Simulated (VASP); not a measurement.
All values below come from HSE06 screened hybrid, VASP's PBE PAW potentials (set 64) (plane waves; VASP).

VASP ran on this input.

### INCAR
```
PRECFOCK = Fast
LWAVE = .False.
NELECT = 291.0
AEXX = 0.25
ENCUT = 400   ! plane-wave cut-off (eV)
EDIFF = 1E-5
MAGMOM = 72*0.0139
NELM = 50   ! most electronic steps
ISYM = 0
PREC = Normal
NELMIN = 4
NUPDOWN = 1
LREAL = Auto
ISMEAR = 0
ISPIN = 2   ! spin-polarised
ISIF = 0
GGA = PE   ! PBE
ALGO = Normal
SIGMA = 0.05   ! width (eV)
LHFCALC = .True.
LASPH = .True.
LMAXMIX = 4   ! l cut-off of mixed one-centre charges
HFSCREEN = 0.2
LCHARG = .False.
LORBIT = 10
SYSTEM = Ga36N35O
```

**POSCAR**
```
Ga36N35O
10.5562840
  0.4611772374  -0.7987823951   0.0000000000
  0.4611772374   0.7987823951   0.0000000000
  0.0000000000   0.0000000000   0.9999999982
Ga N O
36 35 1
Cartesian
  0.1534244042  -0.0887831850   0.2504192834
  0.1535750479   0.0887339632   0.0006454632
  0.1530510171  -0.0883887044   0.7504483321
  0.1536086757   0.0888222101   0.5003467138
  0.3071434307   0.1774925595   0.2505071491
  0.3075116771   0.3549972900   0.0002846237
  0.3067440723   0.1776808373   0.7504823660
  0.3074093797   0.3550218559   0.5003216498
  0.4610790642   0.4437089032   0.2502984406
  0.4611620528   0.6211233006   0.0001112276
  0.4611124965   0.4437363520   0.7499779510
  0.4611187014   0.6211855136   0.5002361390
  0.3071801692  -0.3552801009   0.2504737744
  0.3071064917  -0.1777627075   0.9994124791
  0.3071631153  -0.3555540315   0.7505705801
  0.3041790561  -0.1791570103   0.5017064910
  0.4611255466  -0.0891202298   0.2430106849
  0.4610220374   0.0889942683   0.9994919303
  0.4610153096  -0.0887936503   0.7505684695
  0.4609833678   0.0920387410   0.5016747852
  0.6146987432   0.1774089241   0.2504555505
  0.6148386044   0.3549659076   0.0004480928
  0.6151029314   0.1777677647   0.7506059522
  0.6144239915   0.3551922926   0.5001761821
  0.4609226980  -0.6211555464   0.2506363903
  0.4611792829  -0.4437946747   0.0006330109
  0.4608647838  -0.6210928683   0.7503023572
  0.4608699387  -0.4432888082   0.5004144168
  0.6150578562  -0.3551851029   0.2504046292
  0.6152588280  -0.1776829452   0.9993576985
  0.6148735579  -0.3555380398   0.7505516398
  0.6182112766  -0.1794218933   0.5016930696
  0.7688592418  -0.0887562896   0.2504583229
  0.7685697222   0.0887287428   0.0006177725
  0.7690147361  -0.0884287415   0.7504300097
  0.7681802050   0.0887857373   0.5003440341
  0.1527584168  -0.0886301296   0.4387485784
  0.1534937708   0.0887245372   0.1889594549
  0.1536222835  -0.0886572661   0.9385342066
  0.1533175885   0.0888508304   0.6885049650
  0.3068798814   0.1781101422   0.4388444852
  0.3073394463   0.3547711369   0.1884968556
  0.3071492900   0.1774427748   0.9386135486
  0.3073717785   0.3549379276   0.6886772696
  0.4608278932   0.4438911602   0.4386301707
  0.4611235041   0.6212702128   0.1884022026
  0.4611867961   0.4436825486   0.9383368619
  0.4610937316   0.6212130791   0.6885667346
  0.3066955720  -0.3554873419   0.4388430712
  0.3066836913  -0.1779849058   0.1873956744
  0.3074005793  -0.3552522884   0.9386808465
  0.3067756006  -0.1777467520   0.6899021186
  0.4608666674   0.0889940468   0.1875626868
  0.4611298574  -0.0889297410   0.9387419779
  0.4609683980   0.0892173417   0.6900137668
  0.6148777939   0.1781977315   0.4388068868
  0.6148467651   0.3547601490   0.1886203847
  0.6149351116   0.1774257549   0.9387769963
  0.6146734606   0.3549592183   0.6886287822
  0.4608019209  -0.6209955204   0.4390077115
  0.4611291071  -0.4434965080   0.1889967443
  0.4610680115  -0.6212127445   0.9386861674
  0.4610148794  -0.4435834637   0.6885851842
  0.6151680495  -0.3556156181   0.4387788455
  0.6155668789  -0.1779141160   0.1873615761
  0.6148936237  -0.3551316423   0.9386598592
  0.6152382752  -0.1777726343   0.6899479496
  0.7693380966  -0.0886908474   0.4387314634
  0.7683541679   0.0886633257   0.1889423377
  0.7687031228  -0.0886876704   0.9384866702
  0.7683805620   0.0888734282   0.6885182024
  0.4613839682  -0.0893905517   0.4334950322
```

File KPOINTS:
```
K-points
0
gamma
  1 1 1
0 0 0
```

POTCAR, in this order: Ga N O (PBE.64 set). Program: vasp_gam. Read from the step before: WAVECAR.

Output of the run:

### OUTCAR
```
 ion  position               nearest neighbor table
   1  0.222  0.111  0.250-  46 1.98  38 1.98  50 1.99  37 1.99  12 3.23   2 3.23   4 3.24  16 3.24
                            10 3.24  33 3.24   9 3.24   5 3.25  14 3.25  25 3.25  13 3.25  17 3.25
   2  0.111  0.222  0.001-  43 1.98  39 1.98  62 1.98  38 1.99   5 3.23   1 3.23   7 3.24   3 3.24
                            25 3.24  27 3.24  34 3.24  26 3.24  18 3.25  10 3.25   6 3.25  14 3.25
   3  0.221  0.111  0.750-  48 1.98  40 1.98  52 1.98  39 1.99  16 3.22  14 3.23  10 3.23  35 3.23
                             4 3.24   2 3.24  12 3.24  27 3.24   7 3.24  11 3.25  19 3.25  15 3.26
   4  0.111  0.222  0.500-  41 1.98  37 1.98  60 1.99  40 1.99   5 3.23   7 3.24  25 3.24   3 3.24
                             1 3.24  27 3.24  16 3.24  20 3.24   8 3.25  12 3.25  36 3.25  28 3.25
   5  0.222  0.444  0.251-  42 1.98  38 1.98  53 1.99  41 1.99   4 3.23   2 3.23   8 3.24  20 3.24
                             6 3.24  29 3.24  25 3.24  18 3.25   1 3.25   9 3.25  21 3.25  17 3.25
   6  0.111  0.556  0.000-  66 1.98  47 1.98  43 1.98  42 1.99  31 3.23   7 3.23   9 3.24  29 3.24
                             5 3.24  11 3.24  18 3.24  30 3.24  10 3.24  22 3.24  26 3.25   2 3.25
   7  0.221  0.444  0.750-  44 1.98  55 1.98  40 1.98  43 1.99  20 3.22  18 3.23   6 3.23   4 3.24
                            31 3.24   2 3.24   8 3.24  27 3.24   3 3.24  11 3.25  19 3.25  23 3.26
   8  0.111  0.556  0.500-  41 1.98  64 1.98  45 1.98  44 1.99  32 3.21  20 3.21  11 3.23  29 3.23
                             5 3.24   9 3.24  31 3.24   7 3.24  24 3.24  12 3.24   4 3.25  28 3.25
   9  0.222  0.778  0.250-  46 1.99  57 1.99  42 1.99  45 1.99  24 3.23  22 3.24   6 3.24  12 3.24
                             8 3.24  10 3.24  29 3.24  13 3.24  33 3.24   1 3.24  21 3.25   5 3.25
  10  0.111  0.889  0.000-  47 1.98  39 1.98  70 1.98  46 1.99   3 3.23  35 3.23  11 3.24   9 3.24
                             1 3.24  33 3.24  30 3.24  14 3.24   6 3.24  22 3.24   2 3.25  34 3.25
  11  0.222  0.778  0.750-  59 1.98  48 1.98  44 1.98  47 1.99  24 3.23   8 3.23  12 3.23  10 3.24
                             6 3.24  22 3.24  15 3.24  23 3.24  31 3.25   3 3.25  35 3.25   7 3.25
  12  0.111  0.889  0.500-  37 1.98  68 1.98  45 1.98  48 1.99  32 3.21  16 3.21  33 3.23   1 3.23
                            11 3.23   9 3.24   3 3.24  35 3.24  24 3.24   8 3.24   4 3.25  36 3.25
  13  0.555  0.111  0.250-  61 1.98  57 1.98  50 1.99  49 1.99  28 3.23  24 3.23  22 3.24  26 3.24
                            16 3.24  25 3.24  21 3.24   9 3.24  14 3.25  17 3.25   1 3.25  29 3.25
  14  0.444  0.222  0.999-  51 1.98  39 1.98  54 1.98  50 1.98  17 3.18  19 3.23  15 3.23   3 3.23
                            10 3.24  22 3.24  26 3.25   1 3.25  13 3.25   2 3.25  18 3.25  30 3.25
  15  0.556  0.110  0.751-  59 1.98  63 1.98  52 1.98  51 1.99  16 3.22  14 3.23  22 3.23  28 3.23
                            23 3.24  26 3.24  27 3.24  24 3.24  11 3.24  31 3.25  19 3.25   3 3.26
  16  0.442  0.218  0.502-  49 1.98  37 1.98  52 1.99  72 2.04  12 3.21  24 3.21   3 3.22  15 3.22
                             1 3.24  13 3.24  28 3.24   4 3.24  19 3.25  20 3.31  32 3.32  17 3.33
  17  0.556  0.444  0.243-  53 1.97  65 1.97  50 1.97  72 2.01  14 3.18  30 3.18  18 3.18  29 3.25
                            13 3.25  21 3.25   1 3.25  33 3.25   5 3.25  16 3.33  20 3.33  32 3.33
  18  0.444  0.556  0.999-  58 1.98  43 1.98  54 1.98  53 1.99  17 3.18  23 3.23  19 3.23   7 3.23
                             6 3.24  22 3.24  21 3.24   5 3.25   2 3.25  34 3.25  14 3.25  30 3.25
  19  0.555  0.444  0.751-  55 1.98  67 1.99  52 1.99  54 1.99  14 3.23  18 3.23  30 3.23  20 3.25
                            16 3.25  23 3.25   7 3.25  31 3.25  15 3.25   3 3.25  32 3.25  35 3.25
  20  0.442  0.557  0.502-  56 1.98  41 1.98  55 1.99  72 2.05   8 3.21  24 3.22   7 3.22  23 3.22
                            21 3.24   5 3.24  36 3.24   4 3.24  19 3.25  16 3.31  32 3.31  17 3.33
  21  0.555  0.777  0.250-  69 1.98  57 1.98  53 1.99  56 1.99  36 3.23  34 3.24  24 3.24  20 3.24
                            22 3.24  18 3.24  13 3.24  25 3.25   9 3.25   5 3.25  33 3.25  17 3.25
  22  0.444  0.889  0.000-  51 1.98  58 1.98  47 1.98  57 1.99  15 3.23  23 3.23  13 3.24   9 3.24
                            21 3.24  11 3.24  14 3.24  18 3.24   6 3.24  10 3.24  34 3.25  26 3.25
  23  0.556  0.778  0.751-  59 1.98  71 1.98  55 1.98  58 1.99  20 3.22  18 3.23  22 3.23  15 3.24
                            36 3.24  34 3.24  24 3.24  27 3.24  11 3.24  35 3.25  19 3.25   7 3.26
  24  0.444  0.888  0.500-  49 1.98  56 1.98  45 1.98  59 1.99  16 3.21  20 3.22  11 3.23   9 3.23
                            13 3.23  21 3.24  15 3.24  23 3.24  12 3.24   8 3.24  36 3.25  28 3.25
  25  0.889  0.111  0.251-  38 1.98  69 1.98  61 1.99  60 1.99   4 3.24  36 3.24  26 3.24  34 3.24
                            28 3.24   2 3.24  13 3.24  33 3.24   5 3.24  21 3.25  29 3.25   1 3.25
  26  0.778  0.222  0.001-  62 1.98  51 1.98  66 1.98  61 1.99  29 3.24  31 3.24  25 3.24  13 3.24
                            15 3.24  27 3.24   2 3.24  14 3.25  34 3.25  30 3.25   6 3.25  22 3.25
  27  0.888  0.111  0.750-  40 1.98  71 1.98  63 1.98  62 1.99  36 3.24  28 3.24   4 3.24  26 3.24
                            34 3.24  15 3.24  23 3.24  35 3.24  31 3.24   2 3.24   7 3.24   3 3.24
  28  0.777  0.222  0.500-  49 1.98  64 1.98  60 1.98  63 1.99  13 3.23  15 3.23  31 3.24  25 3.24
                            29 3.24  27 3.24  16 3.24  32 3.24  24 3.25   8 3.25   4 3.25  36 3.25
  29  0.889  0.445  0.250-  61 1.98  42 1.98  65 1.99  64 1.99   8 3.23  26 3.24   6 3.24  28 3.24
                            32 3.24   5 3.24   9 3.24  25 3.25  30 3.25  17 3.25  33 3.25  13 3.25
  30  0.778  0.556  0.999-  70 1.98  66 1.98  54 1.98  65 1.98  17 3.18  31 3.23  35 3.23  19 3.23
                            10 3.24   6 3.24  34 3.24  29 3.25  33 3.25  26 3.25  18 3.25  14 3.25
  31  0.889  0.444  0.751-  44 1.98  63 1.98  67 1.98  66 1.99  32 3.22  30 3.23   6 3.23   7 3.24
                            26 3.24  28 3.24   8 3.24  27 3.24  11 3.25  15 3.25  19 3.25  35 3.26
  32  0.783  0.558  0.502-  64 1.98  68 1.98  67 1.99  72 2.04  12 3.21   8 3.21  35 3.22  31 3.22
                            33 3.24  29 3.24  28 3.24  36 3.24  19 3.25  20 3.31  16 3.32  17 3.33
  33  0.889  0.778  0.250-  69 1.98  46 1.98  65 1.99  68 1.99  12 3.23  34 3.24  36 3.24  32 3.24
                            10 3.24   1 3.24  25 3.24   9 3.24  30 3.25  21 3.25  29 3.25  17 3.25
  34  0.778  0.889  0.001-  58 1.98  70 1.98  62 1.98  69 1.99  33 3.24  21 3.24  35 3.24  25 3.24
                            23 3.24  27 3.24   2 3.24  30 3.24  22 3.25  26 3.25  18 3.25  10 3.25
  35  0.889  0.778  0.750-  48 1.98  71 1.98  67 1.98  70 1.99  32 3.22  30 3.23  10 3.23   3 3.23
                            36 3.24  34 3.24  12 3.24  27 3.24  23 3.25  11 3.25  19 3.25  31 3.26
  36  0.777  0.888  0.500-  56 1.98  68 1.98  60 1.98  71 1.99  21 3.23  25 3.24  35 3.24  33 3.24
                            23 3.24  27 3.24  20 3.24  32 3.24  24 3.25  12 3.25   4 3.25  28 3.25
  37  0.221  0.110  0.439-  12 1.98  16 1.98   4 1.98   1 1.99
  38  0.111  0.222  0.189-   5 1.98   1 1.98  25 1.98   2 1.99
...
```

File OSZICAR:
```
       N       E                     dE             d eps       ncg     rms          rms(c)
DAV:   1    -0.515773765556E+03   -0.51577E+03   -0.22580E+01   732   0.124E+01    0.943E+00
DAV:   2    -0.515935279424E+03   -0.16151E+00   -0.72714E-01   843   0.142E+00    0.648E+00
DAV:   3    -0.515886116369E+03    0.49163E-01   -0.24341E-02   960   0.426E-01    0.377E+00
DAV:   4    -0.515866072606E+03    0.20044E-01   -0.18787E-02   843   0.255E-01    0.213E+00
DAV:   5    -0.515859817896E+03    0.62547E-02   -0.40495E-03   843   0.128E-01    0.118E+00
DAV:   6    -0.515857622085E+03    0.21958E-02   -0.14278E-03   852   0.858E-02    0.651E-01
DAV:   7    -0.515856865334E+03    0.75675E-03   -0.30842E-04   840   0.468E-02    0.363E-01
DAV:   8    -0.515856619206E+03    0.24613E-03   -0.16562E-04   852   0.319E-02    0.199E-01
DAV:   9    -0.515856545348E+03    0.73858E-04   -0.43878E-05   651   0.151E-02    0.110E-01
DAV:  10    -0.515856522965E+03    0.22383E-04   -0.14759E-05   474   0.100E-02    0.599E-02
DAV:  11    -0.515856518821E+03    0.41443E-05   -0.89712E-06   462   0.597E-03
   1 F= -.51585652E+03 E0= -.51585652E+03  d E =-.147528E-14  mag=     1.0000
```

OUTCAR:
```
------------------------ aborting loop because EDIFF is reached ----------------------------------------
  volume of cell :      866.68
      direct lattice vectors                 reciprocal lattice vectors
     4.868317893 -8.432173817  0.000000000     0.102704879 -0.059296690  0.000000000
     4.868317893  8.432173817  0.000000000     0.102704879  0.059296690  0.000000000
     0.000000000  0.000000000 10.556283981     0.000000000  0.000000000  0.094730305
  FREE ENERGIE OF THE ION-ELECTRON SYSTEM (eV)
  ---------------------------------------------------
  free  energy   TOTEN  =      -515.8565188209 eV

  energy  without entropy=     -515.8565188209  energy(sigma->0) =     -515.85651882

  exchange ACFDT corr.  =         0.00000000  see jH, gK, PRB 81, 115126

 total charge

# of ion       s       p       d       tot
------------------------------------------
    1        1.030   1.394   0.382   2.806
    2        1.029   1.396   0.383   2.808
    3        1.030   1.404   0.385   2.819
    4        1.025   1.396   0.384   2.805
    5        1.030   1.394   0.382   2.806
    6        1.030   1.398   0.383   2.811
    7        1.030   1.403   0.385   2.818
    8        1.038   1.414   0.386   2.838
    9        1.034   1.394   0.381   2.809
   10        1.030   1.398   0.383   2.811
   11        1.030   1.400   0.385   2.815
   12        1.038   1.415   0.387   2.841
   13        1.030   1.395   0.382   2.807
   14        1.030   1.405   0.387   2.822
   15        1.030   1.403   0.385   2.817
   16        1.045   1.320   0.351   2.716
   17        1.019   1.358   0.375   2.752
   18        1.029   1.404   0.387   2.819
   19        1.031   1.393   0.382   2.806
   20        1.046   1.316   0.350   2.712
   21        1.030   1.394   0.382   2.806
   22        1.030   1.399   0.383   2.811
   23        1.030   1.403   0.385   2.818
   24        1.038   1.413   0.386   2.837
   25        1.031   1.395   0.382   2.808
   26        1.029   1.396   0.382   2.807
   27        1.028   1.397   0.383   2.808
   28        1.025   1.396   0.384   2.805
   29        1.030   1.395   0.382   2.807
   30        1.030   1.406   0.388   2.823
   31        1.030   1.403   0.385   2.818
   32        1.045   1.322   0.353   2.719
   33        1.030   1.395   0.382   2.808
   34        1.029   1.396   0.383   2.808
   35        1.030   1.403   0.385   2.818
   36        1.025   1.396   0.384   2.805
   37        1.250   2.442   0.000   3.692
   38        1.246   2.447   0.000   3.693
   39        1.246   2.449   0.000   3.695
   40        1.245   2.449   0.000   3.694
   41        1.250   2.442   0.000   3.692
   42        1.246   2.447   0.000   3.694
   43        1.246   2.449   0.000   3.695
   44        1.246   2.448   0.000   3.694
   45        1.244   2.449   0.000   3.693
   46        1.246   2.447   0.000   3.693
   47        1.246   2.447   0.000   3.693
   48        1.246   2.448   0.000   3.694
   49        1.250   2.443   0.000   3.692
   50        1.245   2.450   0.000   3.695
   51        1.246   2.449   0.000   3.695
   52        1.244   2.448   0.000   3.693
   53        1.245   2.450   0.000   3.695
   54        1.248   2.447   0.000   3.695
   55        1.244   2.448   0.000   3.693
   56        1.250   2.442   0.000   3.692
   57        1.246   2.447   0.000   3.694
   58        1.246   2.449   0.000   3.695
   59        1.246   2.449   0.000   3.694
   60        1.244   2.448   0.000   3.692
   61        1.246   2.447   0.000   3.694
   62        1.246   2.447   0.000   3.693
   63        1.245   2.449   0.000   3.694
   64        1.250   2.443   0.000   3.692
   65        1.245   2.450   0.000   3.695
   66        1.246   2.449   0.000   3.695
   67        1.244   2.448   0.000   3.693
   68        1.250   2.443   0.000   3.692
   69        1.246   2.447   0.000   3.694
   70        1.246   2.449   0.000   3.695
   71        1.245   2.449   0.000   3.694
   72        1.652   3.422   0.000   5.075
--------------------------------------------------
tot         82.391 139.191  13.714 235.296

 magnetization (x)

# of ion       s       p       d       tot
------------------------------------------
    1        0.004  -0.000  -0.000   0.004
    2        0.001  -0.001   0.000   0.000
    3        0.001   0.001   0.000   0.003
    4       -0.001  -0.000   0.000  -0.001
    5        0.004  -0.000  -0.000   0.004
    6        0.002  -0.000  -0.000   0.002
    7        0.001   0.002   0.000   0.003
    8        0.008   0.014   0.001   0.023
    9        0.010   0.000  -0.000   0.010
   10        0.002  -0.000  -0.000   0.002
   11        0.003   0.000   0.001   0.003
   12        0.008   0.014   0.001   0.023
   13        0.005  -0.000  -0.000   0.004
...
```
(Selected blocks of OUTCAR.)

The cell is charged, with a uniform compensating background. The supercell is sampled at Γ alone, which is coarse: total energies, pressure and levels can be off, energies of defects by several tenths of an eV.

The cell is a supercell with a defect, built from GaN (wurtzite): O_N, charge -2. Oxygen on a nitrogen site is a shallow donor, so the added electrons fill conduction-band states. In this small cell the unpaired spin gathers partly around the oxygen (about 0.09 μB on each of three neighbouring Ga atoms), but this is not a stable charge state of the defect, and its energy depends on the cell's size. The cell's shape comes from a PBE relaxation.
